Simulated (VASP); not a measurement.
# NaCl in VASP: how settings move the PBE single point, part 2 of 2

VASP 6.6.1, plane waves, PAW; reference level PBE. The steps go on from the part before.

## 6. Try 4

The input, INCAR:

```
ENCUT = 520.000000
SIGMA = 0.020000
EDIFF = 1.00e-07
GGA = PE
PREC = Accurate
IBRION = -1
ISIF = 2
ISMEAR = -1
NBANDS = 14
NSW = 0
LASPH = .TRUE.
LCHARG = .FALSE.
LWAVE = .FALSE.
LREAL = .FALSE.
NELM = 5
```

The input, KPOINTS:

```
KPOINTS created by Atomic Simulation Environment
0
Gamma
8 8 8
0 0 0
```

The input, POSCAR:

```
Na Cl
 1.0000000000000000
     0.0000000000000000    2.8340890571999999    2.8026988303000002
     2.8340890571999999    0.0000000000000000    2.8026988303000002
     2.8340890571999999    2.8340890571999999    0.0000000000000000
 Na  Cl
   1   1
Cartesian
  0.0000000000000000  0.0000000000000000  0.0000000000000000
  2.8340890571999999  2.8340890571999999  2.8026988302999998
```

Run with:

```
$ mpirun -np 1 vasp_std
```

Printed to the terminal (iteration lines stand in OSZICAR):

```text
POSCAR found type information on POSCAR NaCl
 POSCAR found :  2 types and       2 ions
 LDA part: xc-table for (Slater+PW92), standard interpolation
 POSCAR, INCAR and KPOINTS ok, starting setup
 FFT: planning ... GRIDC
 FFT: planning ... GRID_SOFT
 FFT: planning ... GRID
 WAVECAR not read
 entering main loop
 -----------------------------------------------------------------------------
|                                                                             |
|           W    W    AA    RRRRR   N    N  II  N    N   GGGG   !!!           |
|           W    W   A  A   R    R  NN   N  II  NN   N  G    G  !!!           |
|           W    W  A    A  R    R  N N  N  II  N N  N  G       !!!           |
|           W WW W  AAAAAA  RRRRR   N  N N  II  N  N N  G  GGG   !            |
|           WW  WW  A    A  R   R   N   NN  II  N   NN  G    G                |
|           W    W  A    A  R    R  N    N  II  N    N   GGGG   !!!           |
|                                                                             |
|     The electronic self-consistency was not achieved in the given           |
|     number of steps (NELM). The forces and other quantities evaluated       |
|     might not be reliable so examine the results carefully. If you find     |
|     spurious results, we suggest increasing NELM, if you were close to      |
|     convergence or switching to a different ALGO or adjusting the           |
|     density mixing parameters otherwise.                                    |
|                                                                             |
 -----------------------------------------------------------------------------
```

OSZICAR:

```text
N       E                     dE             d eps       ncg     rms          rms(c)
DAV:   1     0.100045503658E+03    0.10005E+03   -0.71958E+03  1658   0.101E+03
DAV:   2     0.148877361123E+01   -0.98557E+02   -0.91017E+02  1792   0.263E+02
DAV:   3    -0.684232750886E+01   -0.83311E+01   -0.82788E+01  2120   0.721E+01
DAV:   4    -0.697116010957E+01   -0.12883E+00   -0.12879E+00  1942   0.966E+00
DAV:   5    -0.697384484531E+01   -0.26847E-02   -0.26845E-02  2154   0.142E+00
   1 F= -.69738448E+01 E0= -.69738448E+01  d E =-.434746E-11
```

OUTCAR, selected sections:

```text
k-points           NKPTS =     59   k-points in BZ     NKDIM =     59   number of bands    NBANDS=     14

   NELECT =      14.0000    total number of electrons

   dimension x,y,z NGX =    30 NGY =   30 NGZ =   30
   dimension x,y,z NGXF=    60 NGYF=   60 NGZF=   60

  energy-cutoff  :      520.00
  volume of cell :       45.02
      direct lattice vectors                 reciprocal lattice vectors
     0.000000000  2.834089057  2.802698830    -0.176423531  0.176423531  0.178399475
     2.834089057  0.000000000  2.802698830     0.176423531 -0.176423531  0.178399475
     2.834089057  2.834089057  0.000000000     0.176423531  0.176423531 -0.178399475

 k-points in reciprocal lattice and weights: KPOINTS created by Atomic Simulation Env
   0.00000000  0.00000000  0.00000000       0.002
   0.12500000 -0.00000000  0.00000000       0.016
   0.25000000 -0.00000000  0.00000000       0.016
   0.37500000  0.00000000  0.00000000       0.016
   0.50000000 -0.00000000  0.00000000       0.008
   0.12500000  0.12500000  0.00000000       0.004
   0.25000000  0.12500000  0.00000000       0.016
   0.37500000  0.12500000  0.00000000       0.016
[... 51 more k-points ...]

 E-fermi :  -1.3332

 k-point     1 :       0.0000    0.0000    0.0000
  band No.  band energies     occupation
      1     -20.8701      2.00000
      2     -20.8666      2.00000
      3     -20.8666      2.00000
      4     -14.5339      2.00000
      5      -1.7774      2.00000
      6      -1.7640      2.00000
      7      -1.7640      2.00000
      8       3.8933      0.00000
      9       9.9168      0.00000
     10       9.9168      0.00000
     11      10.0029      0.00000
     12      12.0427      0.00000
     13      12.1713      0.00000
     14      13.5810      0.00000

 k-point     2 :       0.1250   -0.0000    0.0000
  band No.  band energies     occupation
      1     -20.8738      2.00000
      2     -20.8685      2.00000
      3     -20.8670      2.00000
      4     -14.4915      2.00000
      5      -2.0827      2.00000
      6      -1.8074      2.00000
      7      -1.8014      2.00000
      8       4.3513      0.00000
      9       9.3750      0.00000
     10      10.1026      0.00000
     11      10.1663      0.00000
     12      11.8162      0.00000
     13      11.9250      0.00000
     14      14.5432      0.00000

 k-point     3 :       0.2500   -0.0000    0.0000
  band No.  band energies     occupation
      1     -20.8863      2.00000
      2     -20.8697      2.00000
      3     -20.8679      2.00000
      4     -14.3866      2.00000
      5      -2.7230      2.00000
      6      -1.8892      2.00000
      7      -1.8892      2.00000
      8       5.3027      0.00000
      9       8.7431      0.00000
     10      10.2032      0.00000
     11      10.3015      0.00000
     12      12.0430      0.00000
     13      12.0871      0.00000
     14      14.6137      0.00000

[... the tables of k-points 4 to 59 left out ...]

  Total        6.3366797      6.3366797      6.3490912      0.0000000      0.0000000      0.0000000
  in kB      225.4960416    225.4960416    225.9377167      0.0000000      0.0000000      0.0000000
  external PRESSURE =     225.6432666 kB  Pullay stress =       0.0000000 kB

 POSITION                                       TOTAL-FORCE (eV/Angst)
 -----------------------------------------------------------------------------------
      0.00000      0.00000      0.00000         0.000000      0.000000     -0.000000
      2.83409      2.83409      2.80270         0.000000      0.000000      0.000000
 -----------------------------------------------------------------------------------
    total drift:                                0.000000     -0.000000      0.000000

  FREE ENERGIE OF THE ION-ELECTRON SYSTEM (eV)
  ---------------------------------------------------
  free  energy   TOTEN  =        -6.9738448453 eV

  energy  without entropy=       -6.9738448453  energy(sigma->0) =       -6.97384485
```

Wall time 15 s (1 MPI rank of Intel Xeon Platinum 8488C, shared host); peak memory 0.15 GiB.

Changed: NELM = 5. It does not converge.

NELM ends the electronic loop before the density is self-consistent; the first few steps don't even update it.

Remedy: leave NELM at 60 or more.

## 7. Side by side

The summary covers parts 1 to 2.

| run | changed | ending | energy change (meV/atom) | pressure (GPa) | gap on the mesh (eV; negative: overlap) | electronic steps | time | usable |
| --- | --- | --- | --- | --- | --- | --- | --- | --- |
| ref. | – | converged | 0 | 0.6 | 5.09 | 15 | 48 s | yes |
| 1 | EDIFF = 1e-08 | converged | 0.0 | 0.6 | 5.09 | 15 | 38 s | yes |
| 2 | ISMEAR = 1, SIGMA = 0.5 | converged | 6.1 | 0.5 | 5.10 | 15 | 37 s | no |
| 3 | ALGO = Normal | converged | 0.0 | 0.6 | 5.09 | 15 | 39 s | yes |
| 4 | NELM = 5 | not converged | – | – | – | 5 | 15 s | no |

**Reading.** Of 4 altered inputs, 1 gave no result, 1 ended normally on a faulty or unsound input, 2 gave usable results.
